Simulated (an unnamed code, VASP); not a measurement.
Given: the input of a run of VASP 6.6.1 on EuMo.

INCAR

```
PREC = Accurate
ENCUT = 520
EDIFF = 1E-6
ISMEAR = -1
SIGMA = 0.05
LREAL = F
LASPH = T
NELM = 150
ALGO = Normal
ISIF = 2
LWAVE = F
LCHARG = F
ISPIN = 2
MAGMOM = 7 -0.5
LORBIT = 11
LMAXMIX = 6
METAGGA = R2SCAN
LMIXTAU = T
NBANDS = 26
```

File KPOINTS:

```
regular mesh
0
Gamma
  6 6 6
```

Contents of POSCAR:

```
EuMo
1.0
    3.5314500000      0.0000000000      0.0000000000
    0.0000000000      3.5314500000      0.0000000000
    0.0000000000      0.0000000000      3.5314500000
Eu Mo
1 1
Direct
    0.5000000000      0.5000000000      0.5000000000
    0.0000000000      0.0000000000      0.0000000000
```

Potentials or basis: VASP PAW PBE potentials, release 64 (Eu, Mo_sv).

The run is started by

```bash
$ cat potpaw_PBE.64/Eu/POTCAR potpaw_PBE.64/Mo_sv/POTCAR > POTCAR
$ mpirun -np 1 vasp_std > vasp.out
```

Task: Set up the same calculation for the unnamed code. Potentials there: unnamed-code PAW.

Result: As run (the cutoff follows the program's own potentials):

File input.yaml:

```yaml
crystal:
  lattice:
    - [3.53145, 0.0, 0.0]
    - [0.0, 3.53145, 0.0]
    - [0.0, 0.0, 3.53145]
  atoms:
    - { symbol: Eu, position: [0.5, 0.5, 0.5], spin: 7.0 }
    - { symbol: Mo, position: [0.0, 0.0, 0.0], spin: -0.5 }
hamiltonian:
  xc: r2scan
  pseudopotentials: { kind: paw }
magnetization:
  spin_polarized: true
kpoints:
  mp_grid: { grid: [6, 6, 6] }
scf:
  occupations: { method: fermi_dirac, width: 0.05 }
output:
  forces: true
  stress: true
  eigenvalues: true
```

Potentials or basis: unnamed-code PAW.

Command:

```console
$ dft run input.yaml --threads 2 --pin off --max-ram 5632MiB --backend cpu --events-out ev --progress --plain --runs-dir out
```

Both were run:

|  | VASP | unnamed code | unnamed code less VASP |
| --- | --- | --- | --- |
| gap on the k mesh at the Fermi level (eV) | none | none | - |
| pressure (GPa) | 6.0 | 6.0 | -0.05 |
| net moment per atom (μB) | 2.05 | 2.05 | +0.001 |
| size of the moment on the site where the two differ most (μB) | 6.26 | 6.49 | +0.233 |

Site moments also hang on the region over which each program counts them. A gap of «none» marks a metal or a gap that the smearing closes.

Caveats: spin-orbit coupling is left out, which moves the levels of the heavy elements; without U or exact exchange the f levels are misplaced, which can close gaps and shift moments and volumes; the PAW data sets were made with another functional, which shifts forces and pressure a little (VASP); the magnetic or orbital state may not be the lowest (unnamed code); the PAW data sets come from PBE, with cores solved anew for the run's functional, which leaves a small shift of forces and pressure (unnamed code). The state reached can hang on the start; a lower one may exist.

How long it took:

- unnamed code: 7.8 s of wall time on 2 threads of an Arm Neoverse V2, started by `dft run input.yaml --threads 2 --pin off --max-ram 5632MiB --backend cpu --events-out ev --progress --plain --runs-dir out`.

Each time is that of a single run on a host shared with other jobs, which can slow it. A run may also have computed things that aren't shown. The unnamed code was a development build. These times show the scale of the cost.
